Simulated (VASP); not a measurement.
Computed with PBE GGA, VASP's PBE PAW potentials (set 64) (plane waves; VASP).

VASP input:

INCAR:
```
! general
SYSTEM  = Li2S
PREC    = Normal
ENCUT   = 500
LREAL   = .False.
LASPH   = .True.
NBANDS  = 192

! electronic loop
EDIFF   = 1E-8
NELM    = 1
ALGO    = Exact

! smearing
ISMEAR  = 0
SIGMA   = 0.01

! functional
GGA     = PE

! output
LWAVE   = .True.
LCHARG  = .False.

! other
LOPTICS = .True.
```

POSCAR:
```
Li2S
1
    0.0000000000     2.8600000000     2.8600000000
    2.8600000000     0.0000000000     2.8600000000
    2.8600000000     2.8600000000     0.0000000000
Li S
2 1
Direct
  0.2500000000   0.2500000000   0.2500000000
  0.7500000000   0.7500000000   0.7500000000
  0.0000000000   0.0000000000   0.0000000000
```

File KPOINTS:
```
Automatic mesh
0
Gamma
4 4 4
0 0 0
```

POTCAR, in this order: Li_sv_GW S_GW (PBE.64 set). Program: vasp_std. Read from the step before: WAVECAR.

The run wrote:

### OSZICAR
```
       N       E                     dE             d eps       ncg     rms          rms(c)
DIA:   1    -0.155481271219E+02   -0.15548E+02    0.00000E+00     0   0.000E+00
   1 F= -.15548127E+02 E0= -.15548127E+02  d E =0.000000E+00
 imaginary and real dielectric function
```

**OUTCAR**
```
 val. band max:        1.0244340246   @ k =   0.0000   0.0000   0.0000

 cond. band min:       4.4177588918   @ k =   0.5000   0.5000   0.0000



 k-point     1 :       0.0000    0.0000    0.0000
  band No.  band energies     occupation
      1     -43.1660      2.00000
      2     -43.1262      2.00000
      3      -9.9694      2.00000
      4       1.0244      2.00000
      5       1.0244      2.00000
      6       1.0244      2.00000
      7       5.2268      0.00000
      8       7.2316      0.00000
      9       7.2316      0.00000
     10       7.2316      0.00000
     11      12.1017      0.00000
     12      12.1017      0.00000
     13      13.3928      0.00000
     14      13.3928      0.00000
     15      13.3928      0.00000
     16      17.9943      0.00000
     17      19.4981      0.00000
     18      22.9331      0.00000
     19      22.9332      0.00000
     20      22.9332      0.00000
     21      24.1396      0.00000
     22      24.1396      0.00000
     23      24.1397      0.00000
     24      27.4476      0.00000
     25      27.4476      0.00000
     26      31.8684      0.00000
     27      31.8685      0.00000
     28      31.8685      0.00000
     29      36.6268      0.00000
     30      36.6270      0.00000
     31      36.6270      0.00000
     32      38.4303      0.00000
     33      38.4303      0.00000
     34      38.5766      0.00000
     35      38.5766      0.00000
     36      38.5766      0.00000
     37      41.4564      0.00000
     38      42.1708      0.00000
     39      42.1708      0.00000
     40      42.1709      0.00000
     41      43.5599      0.00000
     42      43.5599      0.00000
     43      43.5600      0.00000
     44      44.5565      0.00000
     45      44.5565      0.00000
     46      46.2198      0.00000
     47      46.2198      0.00000
     48      46.2198      0.00000
     49      46.3390      0.00000
     50      46.3391      0.00000
     51      46.3391      0.00000
     52      47.5127      0.00000
...
```

The density is held fixed in this step, so its total energy and stress have no physical meaning.

The compound is Li2S in the antifluorite structure. The cell was not relaxed at this level. The k-mesh is coarse (spacing up to 0.48 per Å, 2π included), so the numbers may not be converged in it.
